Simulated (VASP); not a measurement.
Consider BN(110).

The cell holds 18 atoms: 9 B and 9 N. Cell: a = 2.555 Å, b = 3.613 Å, c = 26.220 Å, α = 90.0°, β = 90.0°, γ = 90.0°. It derives from BN. Vacuum lies along c.

```xyz
18
Lattice="2.5549 0.0000 0.0000 0.0000 3.6132 0.0000 0.0000 0.0000 26.2196" Properties=species:S:1:pos:R:3
B     0.0000    0.1743    8.2047
B     1.2774    1.8034    9.2130
B     0.0000    3.6043   10.5642
B     1.2774    1.7876   11.8262
B     0.0000    3.5960   13.1098
B     1.2774    1.7876   14.3934
B     0.0000    3.6043   15.6554
B     1.2774    1.8034   17.0066
B     0.0000    0.1743   18.0149
N     0.0000    2.6813    9.2384
N     1.2774    0.8366    7.9912
N     0.0000    2.6914   11.8280
N     1.2774    0.8912   10.5517
N     0.0000    2.6914   14.3916
N     1.2774    0.8855   13.1098
N     0.0000    2.6813   16.9812
N     1.2774    0.8912   15.6679
N     1.2774    0.8366   18.2284
```

Method: r2SCAN; plane waves and PAW (B, N) (VASP 6.6.1). Run with largest residual force so far 0.034, PAW datasets (B, N), PAW release PBE 64, 9×7×1 k-mesh, ENCUT 440 eV, ISMEAR 0, SIGMA 0.03 eV. The bulk edges are read on a mesh, so a band minimum between its points makes the gap too large and the affinity too small. Semilocal band edges put the valence top too high and the gap too small.

Question: Give the electronic bands at this level of theory.

The 72 valence electrons fill 36 bands exactly, which allows a gap. On this path the gap is indirect, 3.07 eV, with the valence top at Γ and the conduction bottom at X. The least direct gap is 3.60 eV.

Electronic bands along the path, in eV, zero at the valence-band top; v1 is the highest filled band, c1 the lowest empty one:

```csv
point,v4,v3,v2,v1,c1,c2,c3,c4
Γ,-0.75,-0.43,-0.14,0.00,5.00,5.74,6.09,6.42
0.54 of the way,-2.90,-1.86,-0.91,-0.71,5.06,5.17,6.81,7.01
X,-3.13,-3.07,-0.64,-0.53,3.07,3.13,5.24,5.73
0.46 of the way,-3.01,-2.96,-0.47,-0.36,3.86,3.91,6.81,6.89
S,-2.73,-2.51,-0.24,-0.12,4.73,4.78,9.53,9.64
0.46 of the way,-2.37,-2.20,-0.27,-0.24,5.25,5.31,9.67,9.68
Y,-2.40,-2.30,-0.44,-0.41,5.39,5.49,7.62,7.88
0.46 of the way,-1.61,-1.60,-0.30,-0.20,5.37,5.62,6.39,7.17
Γ,-0.75,-0.43,-0.14,0.00,5.00,5.74,6.09,6.42
0.54 of the way,-2.07,-1.89,-0.47,-0.40,5.09,5.16,8.11,8.18
S,-2.73,-2.51,-0.24,-0.12,4.73,4.78,9.53,9.64
```

Of the projections kept (B, N), the largest for each band there; the rest of the weight can lie on other orbitals:

```csv
point,v4,v3,v2,v1,c1,c2,c3,c4
Γ,N 0.80,N 0.84,N 0.92,N 0.92,B 0.56,B 0.55,B 0.52,N 0.56
X,N 0.68,N 0.68,N 0.89,N 0.88,B 0.85,B 0.88,B 0.58,B 0.64
S,N 0.67,N 0.70,N 0.91,N 0.90,B 0.86,B 0.85,N 0.53,N 0.69
Y,N 0.73,N 0.73,N 0.90,N 0.90,B 0.83,B 0.82,B 0.77,B 0.79
Γ,N 0.80,N 0.84,N 0.92,N 0.92,B 0.56,B 0.55,B 0.52,N 0.56
S,N 0.67,N 0.70,N 0.91,N 0.90,B 0.86,B 0.85,N 0.53,N 0.69
```

Measured cost of this study's runs, whether or not they are used above (VASP, r2SCAN, BN), all on 4 MPI ranks of AMD EPYC 7R13 (Zen 3), shared host:

| run | atoms | k-mesh | cutoff | wall time |
| --- | --- | --- | --- | --- |
| cell relaxation | 2 | 9×9×9 | 520 eV | 26 s |
| SCF | 2 | 21×21×21 | 440 eV | 26 s |
| SCF and bands | 18 | 9×7×1 | 440 eV | 12 min |

[Lines on the potential files, build, host, timing and source positions are cut from VASP's logs without a mark.]

[Logs are printed without paths, hosts, clocks, repeated set-up lines and the standing remarks that a program may print on its own settings, such as how far it seeks lower states.]

[Hosts, paths, dates, database ids (printed as entryN), source tags and the programs' standing remarks are cut or masked in the printed files.]

[Runs that stopped without an error message from VASP are left out.]

[In band tables of VASP the shares of atoms and orbitals are scaled to a sum of 1 inside the atoms' spheres.]
